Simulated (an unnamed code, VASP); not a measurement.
## Cross-check of Ge2MoN4 (MoGe2N4, 3 layers, AA') between VASP and the unnamed code

Aim: how closely do two programs agree when they are given the same cell, functional and k mesh? Of the first pair: The structure shown is the start of the unnamed-code relaxation below; VASP solves that cell, so the two are compared at the walk's first step.

Method: plane waves, with VASP 6.6.1 beside it; PBE with D3(BJ), in the unnamed code.

### Step 1. The starting structure

The cell holds 21 atoms: 12 N, 6 Ge and 3 Mo. Cell: a = 3.020 Å, b = 3.020 Å, c = 86.427 Å, α = 90.0°, β = 90.0°, γ = 120.0°. Vacuum lies along c.

Coordinates:

```xyz
21
Lattice="3.0200 0.0000 0.0000 -1.5100 2.6154 0.0000 0.0000 0.0000 86.4273" Properties=species:S:1:pos:R:3
N     0.0000    0.0000   29.3500
N     0.0000    1.7436   31.7778
N     0.0000    1.7436   34.0313
N     0.0000    0.0000   36.4591
N     0.0000    1.7436   39.6591
N     0.0000    0.0000   42.0869
N     0.0000    0.0000   44.3404
N     0.0000    1.7436   46.7682
N     0.0000    0.0000   49.9682
N     0.0000    1.7436   52.3960
N     0.0000    1.7436   54.6495
N     0.0000    0.0000   57.0773
Ge    0.0000    1.7436   29.9378
Ge    0.0000    1.7436   35.8713
Ge    0.0000    0.0000   40.2469
Ge    0.0000    0.0000   46.1804
Ge    0.0000    1.7436   50.5560
Ge    0.0000    1.7436   56.4895
Mo    0.0000    0.0000   32.9045
Mo    0.0000    1.7436   43.2136
Mo    0.0000    0.0000   53.5227
```

### Step 2. The unnamed code: relaxation, PBE with D3(BJ)

The unnamed code runs on its default PAW (the set named soft_2) files.

The two programs are compared at the cell with which this relaxation starts, whose forces are those of its first step.

File input.yaml:

```yaml
crystal:
  lattice:
    - [3.02, 0.0, 0.0]
    - [-1.51, 2.6153967194, 0.0]
    - [0.0, 0.0, 86.4272900365]
  atoms:
    - { symbol: "N", position: [0.0, 0.0, 0.3395918117] }
    - { symbol: Ge, position: [0.3333333333, 0.6666666667, 0.3463924891] }
    - { symbol: "N", position: [0.3333333333, 0.6666666667, 0.367682061] }
    - { symbol: Mo, position: [0.0, 0.0, 0.380719427] }
    - { symbol: "N", position: [0.3333333333, 0.6666666667, 0.393756793] }
    - { symbol: Ge, position: [0.3333333333, 0.6666666667, 0.4150463649] }
    - { symbol: "N", position: [0.0, 0.0, 0.4218470423] }
    - { symbol: "N", position: [0.3333333333, 0.6666666667, 0.4588723846] }
    - { symbol: Ge, position: [0.0, 0.0, 0.4656730622] }
    - { symbol: "N", position: [0.0, 0.0, 0.486962634] }
    - { symbol: Mo, position: [0.3333333333, 0.6666666667, 0.5] }
    - { symbol: "N", position: [0.0, 0.0, 0.513037366] }
    - { symbol: Ge, position: [0.0, 0.0, 0.5343269378] }
    - { symbol: "N", position: [0.3333333333, 0.6666666667, 0.5411276154] }
    - { symbol: "N", position: [0.0, 0.0, 0.5781529577] }
    - { symbol: Ge, position: [0.3333333333, 0.6666666667, 0.5849536351] }
    - { symbol: "N", position: [0.3333333333, 0.6666666667, 0.606243207] }
    - { symbol: Mo, position: [0.0, 0.0, 0.619280573] }
    - { symbol: "N", position: [0.3333333333, 0.6666666667, 0.632317939] }
    - { symbol: Ge, position: [0.3333333333, 0.6666666667, 0.6536075109] }
    - { symbol: "N", position: [0.0, 0.0, 0.6604081883] }
  periodic: [true, true, false]
kpoints:
  mp_grid: { grid: [11, 11, 1] }
hamiltonian:
  xc: pbe
  dispersion: d3bj
scf:
  occupations: { method: fermi_dirac, width: 0.05 }
  convergence: { dr2_threshold: 1.0e-09 }
relax:
  f_tol: 0.015
  max_steps: 90
  cell: {}
output:
  write_potential: true
  write_density: true
  volumetric_format: npy
```

Run with:

```
> dft run input.yaml --threads 4 --pin off --max-ram 6144MiB --backend cpu --events-out ev --progress --plain --runs-dir out
```

Numbers of over 12 decimals in the logs are rounded to 6 here.

The program printed:

```text
Warning: relax.cell: scf.convergence.dr2_threshold = 1e-9 eV is looser than the 1.47539420491e-10 eV advised for a relaxation that steers and ends on the stress (1e-10 eV for each atom of the cell: 21, times the square of relax.cell.stress_2d_tol = 0.05 N/m over 37.7 Å (the atoms' height at the walk's start and 5 Å past either face), 1.325e-2 GPa, over a crystal's default 0.05). What an SCF threshold leaves in a stress goes as its square root, and in the free energy as the threshold itself, and one threshold admits the most on a small cell: [figures from the program's tests cut] Set scf.convergence.dr2_threshold to 1.47539420491e-10 eV or tighter. [rest of the remark cut]
Engine: dft, aarch64-unknown-linux-gnu
Pseudopotentials: kind: paw
Pseudopotential: N, paw, valence charge 5, recommended cutoff 420 eV (normal), N.paw
Pseudopotential: Ge, paw, valence charge 14, recommended cutoff 420 eV (normal), Ge.paw
Pseudopotential: Mo, paw, valence charge 14, recommended cutoff 420 eV (normal), Mo.paw
Functional definition: PBE
  parameter kappa = 0.804
  parameter beta = 0.066725
  exchange = pbe_x(kappa = kappa, mu = beta*pi^2/3)
  correlation = pbe_c(beta = beta)
Crystal: 21 atoms, lattice volume = 682.646 Å³
Basis set: ecut = 420 eV, 13093 PW (Γ), exchange–correlation on 48×48×1200 points (8 copies of the dense FFT grid, shifted against one another)
Bands: 114, of which v1, the nominal top of the filled ones, is band 93 counted from 1 (92 counted from 0)
Symmetry: 12 space group operations
Space group: P-6m2 (ITA 187), of the structure as read, at distance tolerance 8.8e-5 Å
k-points: 16 of 121 (time reversal used)
Non-local potential: N, projectors of the file, l = 0: 2, l = 1: 2, l = 2: 1
Non-local potential: Ge, projectors of the file, l = 0: 2, l = 1: 2, l = 2: 3, l = 3: 1
Non-local potential: Mo, projectors of the file, l = 0: 3, l = 1: 2, l = 2: 2, l = 3: 1
PAW form: soft (Blöchl's): semilocal exchange-correlation on the pseudo side does not see the compensation charge
PAW one-centre angular grid: N, 110 points (default); XC on 64 Gauss nodes
PAW one-centre angular grid: Ge, 590 points (default); XC on 64 Gauss nodes
PAW one-centre angular grid: Mo, 590 points (default); XC on 64 Gauss nodes
Initial density: superposition of atomic densities (neutral atoms: chi_scale 0, normalization atom), corrected by the library's trained network
Initial wavefunctions: pseudopotential atomic-orbital guess
Functional: x = pbe(κ = 0.804, μ = 0.219515), c = pbe(β = 0.066725)
SCF iter   1: F=—  HF=-45254.773504 eV  |F-HF|=—  |Δ(HF+E_count)|=         —  Δρ=4.03e-3  dr2=1.26e-1  ethr=1.77e-3  ⟨swp⟩=11.4  Hψ=10997  notcnv=0  defer=49
preconditioner: auto → Resta (q_TF=auto, 2.197 Å⁻¹)  ε∞=2.0  [insulator: Δε(μ)=0.653 eV  Ē_g=17.969 eV  σ=0.050 eV  W_gap=1.00  n_scr=60 (ndim 8)  ℏωp=18.1 eV  f_vac=0.648  D(μ)=0.01/eV (n_scr^D=0)  ε∞_Penn≈2.0  vacuum switching on, ρ_ref=2.3e-2 e/Å³]
SCF iter   2: F=—  HF=-45254.779659 eV  |F-HF|=—  |Δ(HF+E_count)|=   6.15e-3  Δρ=2.78e-3  dr2=7.56e-2  ethr=6.76e-5  ⟨swp⟩=3.9  Hψ=4897  notcnv=0  defer=198
preconditioner: auto → LDOS  [insulator: Δε(μ)=0.530 eV  Ē_g=17.864 eV  σ=0.050 eV  W_gap=0.99  n_scr=60 (ndim 8)  ℏωp=18.1 eV  f_vac=0.648  D(μ)=0.03/eV (n_scr^D=2)  ε∞_Penn≈2.0  β→1.0]
SCF iter   3: F=—  HF=-45254.775402 eV  |F-HF|=—  |Δ(HF+E_count)|=   4.26e-3  Δρ=1.16e-3  dr2=1.94e-2  ethr=4.07e-5  ⟨swp⟩=3.1  Hψ=3074  notcnv=0  defer=198
SCF iter   4: F=—  HF=-45254.776638 eV  |F-HF|=—  |Δ(HF+E_count)|=   1.24e-3  Δρ=8.21e-4  dr2=1.92e-2  ethr=1.04e-5  ⟨swp⟩=3.0  Hψ=3117  notcnv=0  defer=198
SCF iter   5: F=—  HF=-45254.774400 eV  |F-HF|=—  |Δ(HF+E_count)|=   2.24e-3  Δρ=2.61e-4  dr2=8.38e-4  ethr=1.03e-5  ⟨swp⟩=2.7  Hψ=2298  notcnv=0  defer=198
SCF iter   6: F=—  HF=-45254.774366 eV  |F-HF|=—  |Δ(HF+E_count)|=   3.45e-5  Δρ=9.10e-5  dr2=8.97e-5  ethr=4.51e-7  ⟨swp⟩=3.7  Hψ=4029  notcnv=0  defer=198
SCF iter   7: F=—  HF=-45254.774353 eV  |F-HF|=—  |Δ(HF+E_count)|=   1.32e-5  Δρ=5.66e-5  dr2=4.47e-5  ethr=4.82e-8  ⟨swp⟩=3.5  Hψ=3863  notcnv=0  defer=198
SCF iter   8: F=—  HF=-45254.774355 eV  |F-HF|=—  |Δ(HF+E_count)|=   2.57e-6  Δρ=1.65e-5  dr2=6.85e-6  ethr=2.40e-8  ⟨swp⟩=2.9  Hψ=2818  notcnv=0  defer=198
SCF iter   9: F=—  HF=-45254.774530 eV  |F-HF|=—  |Δ(HF+E_count)|=   1.74e-4  Δρ=7.14e-6  dr2=2.66e-6  ethr=3.68e-9  ⟨swp⟩=3.4  Hψ=3712  notcnv=0  defer=198
[...]
E_hartree    = 2325989.927600
  E_xc         = -1724.424505
  E_vxc        = -1992.142951  (∫ρ·V_xc dr)
  E_paw        = -23272.167752  (= ΣΔE_a)
  E_vpaw       = -2575.238576  (= ΣTr[D̂ρ^β])
  E_aug_tail   = 0.003117  (compensation charges beyond the density's cutoff)
  E_ewald      = 2305491.642538
  E_disp       = -5.693148  (pairwise vdW)
  E_smearing   = -0.000001  (= −TS)
  E_closure    = 0.000000  (closes the sum)
  Σ components = -45255.624857   (vs F -45255.624857, Δ=0.00e0)
--- Forces (eV/Å), atoms counted from 1 ---
  atom   1  N      0.00000000    -0.00000000    -0.00055445
  atom   2  Ge     0.00000000     0.00000000     0.00064080
  atom   3  N     -0.00000000    -0.00000000     0.00013705
  atom   4  Mo     0.00000000    -0.00000000    -0.00027024
  atom   5  N     -0.00000000    -0.00000000     0.00011596
  atom   6  Ge    -0.00000000     0.00000000     0.00047631
  atom   7  N      0.00000000    -0.00000000    -0.00062373
  atom   8  N      0.00000000     0.00000000     0.00086376
  atom   9  Ge     0.00000000    -0.00000000    -0.00090956
  atom  10  N      0.00000000     0.00000000    -0.00003334
  atom  11  Mo    -0.00000000     0.00000000     0.00000000
  atom  12  N     -0.00000000     0.00000000     0.00003334
  atom  13  Ge     0.00000000    -0.00000000     0.00090956
  atom  14  N      0.00000000     0.00000000    -0.00086376
  atom  15  N      0.00000000    -0.00000000     0.00062373
  atom  16  Ge    -0.00000000     0.00000000    -0.00047631
  atom  17  N      0.00000000    -0.00000000    -0.00011596
  atom  18  Mo     0.00000000    -0.00000000     0.00027024
  atom  19  N     -0.00000000    -0.00000000    -0.00013705
  atom  20  Ge    -0.00000000     0.00000000    -0.00064080
  atom  21  N      0.00000000    -0.00000000     0.00055445
  max |Σ_I F_I| component: 6.66e-16 eV/Å
--- 2D stress c σ (N/m, compression-positive) ---
       -0.009348       0.000000       0.000000
        0.000000      -0.009348       0.000000
        0.000000       0.000000       0.000000
  P = ½ c Tr σ = -0.0093 N/m
--- Band table (eV; the first three rows and the last of 16) ---
  k-point 0: bands = [... 89 lower, -7.0551, -5.8327, -5.6740, -5.5179, -3.4434, -3.4166, -3.3669, -3.3353, ... 17 higher]
  k-point 1: bands = [... 89 lower, -7.0365, -5.7395, -5.6596, -5.5821, -3.6054, -3.5369, -3.4297, -3.3463, ... 17 higher]
  k-point 2: bands = [... 89 lower, -7.2260, -6.0885, -6.0834, -6.0812, -3.6245, -3.5394, -3.4184, -3.2858, ... 17 higher]
  k-point 15: bands = [... 89 lower, -7.4102, -6.3366, -6.3344, -6.3343, -4.3207, -4.3183, -4.3180, -2.4815, ... 17 higher]
  the weakly bound empty levels are not read free of the cell's end (no_gap_told)
--- Relaxed structure (8 steps of the walk, 8 accepted, 2 SCFs on fresh bases) ---
  F+E_penalty+E_count = -45255.62485725 eV   max|allowed force component| = 9.096e-4 eV/Å   (the final SCF, on the basis selected at the relaxed cell)
  cell:  # Å, volume = 672.6678 Å³
    - [2.997848, 0.0, 0.0]
    - [-1.498924, 2.596212, 0.0]
    - [0.0, 0.0, 86.4272900365]
  atoms:
    - { symbol: N, position: [1.0573552615323606e-17, -1.6573624137598755e-17, 0.339039] }
    - { symbol: Ge, position: [0.333333, 0.666667, 0.346414] }
    - { symbol: N, position: [0.333333, 0.666667, 0.368112] }
    - { symbol: Mo, position: [1.0573552615323577e-17, -1.6573624137598764e-17, 0.382156] }
    - { symbol: N, position: [0.333333, 0.666667, 0.396196] }
    - { symbol: Ge, position: [0.333333, 0.666667, 0.417878] }
    - { symbol: N, position: [1.0573552615323613e-17, -1.6573624137598743e-17, 0.425147] }
    - { symbol: N, position: [0.333333, 0.666667, 0.457012] }
    - { symbol: Ge, position: [1.0573552615324284e-17, -1.6573624137598447e-17, 0.464281] }
    - { symbol: N, position: [1.0573552615324226e-17, -1.6573624137598447e-17, 0.485961] }
    - { symbol: Mo, position: [0.333333, 0.666667, 0.5] }
    - { symbol: N, position: [1.0573552615324241e-17, -1.657362413759846e-17, 0.514039] }
    - { symbol: Ge, position: [1.0573552615324303e-17, -1.6573624137598447e-17, 0.535719] }
    - { symbol: N, position: [0.333333, 0.666667, 0.542988] }
    - { symbol: N, position: [1.0573552615323625e-17, -1.6573624137598743e-17, 0.574853] }
    - { symbol: Ge, position: [0.333333, 0.666667, 0.582122] }
    - { symbol: N, position: [0.333333, 0.666667, 0.603804] }
    - { symbol: Mo, position: [1.0573552615323586e-17, -1.6573624137598758e-17, 0.617844] }
    - { symbol: N, position: [0.333333, 0.666667, 0.631888] }
    - { symbol: Ge, position: [0.333333, 0.666667, 0.653586] }
    - { symbol: N, position: [1.0573552615323599e-17, -1.6573624137598764e-17, 0.660961] }
```

Run time: 8.9 min. Hardware: 4 threads of Arm Neoverse V2, shared host; peak memory 2.4 GiB.

In the SCF lines HF is the Harris–Foulkes energy and dr2 the Hartree energy of the density residual, in eV; the loop may stop once dr2 is under the threshold and the program's other checks hold. Hψ counts applications of the Hamiltonian.

[end of part 1 of 3]

[Lines on the potential files, build, host, timing and source positions are cut from VASP's logs without a mark.]

[Logs are printed without paths, hosts, clocks, repeated set-up lines and the standing remarks that a program may print on its own settings, such as how far it seeks lower states.]

[Hosts, paths, dates, database ids (printed as entryN), source tags and the programs' standing remarks are cut or masked in the printed files.]

[VASP runs that did not converge can be left out without a line of their own.]
